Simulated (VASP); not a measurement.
# NaSe (P4/mmm) in VASP: relaxation of cell and atoms with r2SCAN

Aim: the relaxation of cell and atoms of NaSe with r2SCAN.

Program: VASP 6.6.1. These are calculated values, not measurements. Logs are shortened: lines on timing, memory, paths and dates and some standing lists are left out, and cuts for length are marked.

## (1) The cell of the first run

It takes space group P4/mmm (No. 123, tetragonal). The conventional cell has a = 3.410 Å, b = 3.410 Å, c = 4.604 Å, α = 90.00°, β = 90.00°, γ = 90.00°. Within 4.4 Å of Na (site symmetry 4/mmm) lie 8 Se at 3.33 Å and 4 Na at 3.41 Å. Se (site symmetry 4/mmm) has 8 Na at 3.33 Å and 4 Se at 3.41 Å within 4.4 Å.

## (2) Relaxation of cell and atoms, r2SCAN

The input, POSCAR:

```
NaSe
1.0
    3.4100000000      0.0000000000      0.0000000000
    0.0000000000      3.4100000000      0.0000000000
    0.0000000000      0.0000000000      4.6035000000
Na Se
1 1
Direct
    0.0000000000      0.0000000000      0.0000000000
    0.5000000000      0.5000000000      0.5000000000
```

The input, INCAR.step1:

```
PREC = Accurate
ENCUT = 600
ISMEAR = 0
SIGMA = 0.05
LREAL = F
LASPH = T
NELM = 60
GGA = PE
ALGO = Normal
EDIFF = 1E-4
LWAVE = T
LCHARG = F
```

The input, INCAR.step2:

```
PREC = Accurate
ENCUT = 600
EDIFF = 1E-6
ISMEAR = 0
SIGMA = 0.05
LREAL = F
LASPH = T
NELM = 60
ALGO = Normal
ISIF = 3
LWAVE = F
LCHARG = F
METAGGA = R2SCAN
LMIXTAU = T
IBRION = 2
NSW = 80
EDIFFG = -0.02
ISTART = 1
```

The input, KPOINTS:

```
Automatic mesh
0
Gamma
  7 7 5
```

Potentials or basis: VASP PAW PBE potentials, release 64 (Na_pv, Se).

On the command line:

```console
$ cat potpaw_PBE.64/Na_pv/POTCAR potpaw_PBE.64/Se/POTCAR > POTCAR
$ cp INCAR.step1 INCAR
$ mpirun -np 1 vasp_std > vasp.out
$ cp INCAR.step2 INCAR
$ mpirun -np 1 vasp_std > vasp.out
```

OUTCAR:

```text
PREC = Accurate
   ENCUT = 600
   EDIFF = 1E-6
   ISMEAR = 0
   LREAL = F
   LASPH = T
   NELM = 60
   ISIF = 3
   METAGGA = R2SCAN
   IBRION = 2
   NSW = 80
   EDIFFG = -0.02
   ISTART = 1

 ion  position               nearest neighbor table
   1  0.000  0.000  0.000-
   2  0.500  0.500  0.500-

  LATTYP: Found a simple tetragonal cell.
 ALAT       =     3.4100000000
 C/A-ratio  =     1.3500000000

  Lattice vectors:

 A1 = (   3.4100000000,   0.0000000000,   0.0000000000)
 A2 = (   0.0000000000,   3.4100000000,   0.0000000000)
 A3 = (   0.0000000000,   0.0000000000,   4.6035000000)

Analysis of symmetry for initial positions (statically):
=====================================================================
 Subroutine PRICEL returns:
 Original cell was already a primitive cell.

 Routine SETGRP: Setting up the symmetry group for a
 simple tetragonal supercell.

 Subroutine GETGRP returns: Found 16 space group operations
 (whereof 16 operations were pure point group operations)
 out of a pool of 16 trial point group operations.

The static configuration has the point symmetry D_4h.

Analysis of symmetry for dynamics (positions and initial velocities):
=====================================================================
 Subroutine PRICEL returns:
 Original cell was already a primitive cell.

 Routine SETGRP: Setting up the symmetry group for a
 simple tetragonal supercell.

 Subroutine GETGRP returns: Found 16 space group operations
 (whereof 16 operations were pure point group operations)
 out of a pool of 16 trial point group operations.

The dynamic configuration has the point symmetry D_4h.

 Subroutine INISYM returns: Found 16 space group operations
 (whereof 16 operations are pure point group operations),
 and found     1 'primitive' translations

----------------------------------------------------------------------------------------

                                     Primitive cell

  volume of cell :      53.5300

  direct lattice vectors                    reciprocal lattice vectors
     3.410000000  0.000000000  0.000000000     0.293255132  0.000000000  0.000000000
     0.000000000  3.410000000  0.000000000     0.000000000  0.293255132  0.000000000
     0.000000000  0.000000000  4.603500000     0.000000000  0.000000000  0.217226024
[... 100 lines left out ...]
   EFERMI_NEDOS =   21; number of points for ismear=-14 and -15
   IALGO  =     38    algorithm
   IMIX   =      4    mixing-type and parameters
     AMIX     =   0.40;   BMIX     =  1.00
     AMIX_MAG =   1.60;   BMIX_MAG =  1.00
  volume/ion in A,a.u.               =      26.76       180.62
  Fermi-wavevector in a.u.,A,eV,Ry     =   1.021387  1.930142 14.194024  1.043231
  Thomas-Fermi vector in A             =   2.155009
   LORBIT       =      0    0 simple, 1 ext, 2 COOP (PROOUT), +10 PAW based schemes
   METAGGA = R2SCAN    functional components
   LHFCALC =     F    Hartree Fock is set to
   AEXX    =    0.0000 exact exchange contribution
   IVDW    =     0    specifies the selected vdW correction
   LEPSILON=     F    determine dielectric tensor
   LRPA    =     F    only Hartree local field effects (RPA)
 conjugate gradient relaxation of ions
 non-spin polarized calculation
 Gauss-broadening in eV      SIGMA  =   0.05
  energy-cutoff  :      600.00
  volume of cell :       53.53
 maximum number of plane-waves:      1811
 NGX is ok and might be reduce to    28
   NGX = 13   NGY = 13   NGZ = 19

--------------------------------------- Ionic step        1  -------------------------------------------

 number of electron      13.0000012 magnetization

 Free energy of the ion-electron system (eV)
  ---------------------------------------------------
  ext. energy  EPLUGINS =         0.00000000
  ---------------------------------------------------
  free energy    TOTEN  =       -19.20268847 eV

  energy without entropy =      -19.20055579  energy(sigma->0) =      -19.20162213

------------------------ aborting loop because EDIFF is reached ----------------------------------------

  FORCE on cell =-STRESS in cart. coord.  units (eV):
  Direction    XX          YY          ZZ          XY          YZ          ZX
  --------------------------------------------------------------------------------------
  -------------------------------------------------------------------------------------
  Total       -1.3341002     -1.3341002     -2.5508352      0.0000000      0.0000000      0.0000000
  in kB      -39.9302599    -39.9302599    -76.3477214      0.0000000      0.0000000      0.0000000
  external PRESSURE =     -52.0694138 kB  Pullay stress =       0.0000000 kB
[... 203 lines left out ...]
--------------------------------------- Ionic step        7  -------------------------------------------

 number of electron      13.0000004 magnetization

 Free energy of the ion-electron system (eV)
  ---------------------------------------------------
  ext. energy  EPLUGINS =         0.00000000
  ---------------------------------------------------
  free energy    TOTEN  =       -19.44690177 eV

  energy without entropy =      -19.44550119  energy(sigma->0) =      -19.44620148

 E-fermi :   2.4710     XC(G=0):  -9.5518

 val. band max:        2.3696497536   @ k =   0.2857   0.1429   0.2000
 cond. band min:       2.4981839612   @ k =   0.2857   0.1429   0.4000
 fundamental gap:      0.1285342076
 Fermi energy:         2.4709815562

 k-point     1 :       0.0000    0.0000    0.0000
  band No.  band energies     occupation
      1     -22.1182      2.00000
      2     -22.1182      2.00000
      3     -22.1149      2.00000
      4     -11.3178      2.00000
      5       0.3275      2.00000
      6       3.2720      0.00000
      7       3.2720      0.00000
      8       5.2554      0.00000
      9       9.5549      0.00000
     10       9.9931      0.00000
[... 287 lines left out ...]
 k-point    24 :       0.4286    0.0000    0.4000
  band No.  band energies     occupation
      1     -22.1913      2.00000
      2     -22.1128      2.00000
      3     -22.1109      2.00000
      4     -10.0486      2.00000
      5      -1.7016      2.00000
      6      -0.3833      2.00000
      7       4.1676      0.00000
      8       6.2614      0.00000
      9      11.8224      0.00000
     10      12.8077      0.00000

 [... further k-points ...]

------------------------ aborting loop because EDIFF is reached ----------------------------------------

  FORCE on cell =-STRESS in cart. coord.  units (eV):
  Direction    XX          YY          ZZ          XY          YZ          ZX
  --------------------------------------------------------------------------------------
  -------------------------------------------------------------------------------------
  Total       -0.0159599     -0.0159599     -0.0372596      0.0000000      0.0000000     -0.0000000
  in kB       -0.5976236     -0.5976236     -1.3952003      0.0000000      0.0000000     -0.0000000
  external PRESSURE =      -0.8634825 kB  Pullay stress =       0.0000000 kB
[... 17 lines left out ...]
  FREE ENERGIE OF THE ION-ELECTRON SYSTEM (eV)
  ---------------------------------------------------
  free  energy   TOTEN  =       -19.4469017660 eV

  energy  without entropy=      -19.4455011947  energy(sigma->0) =      -19.44620148

 reached required accuracy - stopping structural energy minimisation
```

OUTCAR.step1:

```text
PREC = Accurate
   ENCUT = 600
   ISMEAR = 0
   LREAL = F
   LASPH = T
[... 534 lines left out ...]
 -----------------------------------------------------------------------------------
      0.00000      0.00000      0.00000         0.000000      0.000000      0.000000
      1.70500      1.70500      2.30175         0.000000      0.000000      0.000000
 -----------------------------------------------------------------------------------
    total drift:                               -0.000000      0.000000      0.000000

  FREE ENERGIE OF THE ION-ELECTRON SYSTEM (eV)
  ---------------------------------------------------
  free  energy   TOTEN  =        -5.9592776081 eV

  energy  without entropy=       -5.9572426550  energy(sigma->0) =       -5.95826013
```

OSZICAR.step1:

```text
N       E                     dE             d eps       ncg     rms          rms(c)
DAV:   1     0.659160013267E+02    0.65916E+02   -0.68025E+03   602   0.127E+03
DAV:   2    -0.134389449120E+01   -0.67260E+02   -0.64115E+02   708   0.238E+02
DAV:   3    -0.597099998893E+01   -0.46271E+01   -0.45819E+01   716   0.640E+01
DAV:   4    -0.606679147694E+01   -0.95791E-01   -0.95430E-01   664   0.962E+00
DAV:   5    -0.606839384678E+01   -0.16024E-02   -0.16009E-02   684   0.121E+00    0.180E+00
DAV:   6    -0.598509955185E+01    0.83294E-01   -0.94409E-02   676   0.231E+00    0.111E+00
DAV:   7    -0.595965936596E+01    0.25440E-01   -0.88483E-02   716   0.204E+00    0.328E-01
DAV:   8    -0.595927737626E+01    0.38199E-03   -0.48335E-03   636   0.744E-01    0.785E-02
DAV:   9    -0.595927760812E+01   -0.23186E-06   -0.42004E-04   692   0.258E-01
   1 F= -.59592776E+01 E0= -.59582601E+01  d E =-.203495E-02
```

Run time: 5 min. Hardware: 1 thread of Intel Xeon Platinum 8375C at 2.90GHz (Ice Lake), shared host; peak memory 0.19 GiB.

What came out:

* Free energy: -19.4469 eV
* Relaxed volume: 21.39 Å³/atom
* Relaxed cell: a = 3.225 Å, b = 3.225 Å, c = 4.114 Å, α = 90.00°, β = 90.00°, γ = 90.00°
* Space group after relaxing (to 0.1 Å): P4/mmm (No. 123)
* Energy gained by relaxing: 122.1 meV/atom
* Ionic steps: 7
* Pressure after relaxing: -0.1 GPa
* Band gap on the k mesh: zero (an odd number of electrons rules out a gap without spin polarisation)

Stress tensor (GPa, compression positive):
```
-0.06  0.00  0.00
 0.00 -0.06  0.00
 0.00  0.00 -0.14
```

The path:
```
step  energy change (eV)  largest force (eV/Å)  pressure (GPa)  volume (Å³)
   1              0.0000                0.0000           -5.21        53.53
   2             -0.1924                0.0000           -3.08        47.06
   3             -0.2429                0.0000           -0.53        43.27
   4             -0.2442                0.0000            0.18        42.55
   5             -0.2442                0.0000           -0.05        42.75
   6             -0.2442                0.0000           -0.12        42.78
   7             -0.2442                0.0000           -0.09        42.79
```

Final structure:
```
CELL_PARAMETERS angstrom
3.22490 0.00000 0.00000
0.00000 3.22490 0.00000
0.00000 0.00000 4.11415
ATOMIC_POSITIONS crystal
Na 0.00000 0.00000 0.00000
Se 0.50000 0.50000 0.50000
```

Caveat: the volume moved by over 15 % at a fixed basis, so the end points are rough; the PAW data sets were made with another functional, which shifts forces and pressure a little.

The gap in the log of VASP goes by the Fermi energy; the results here count the filled bands.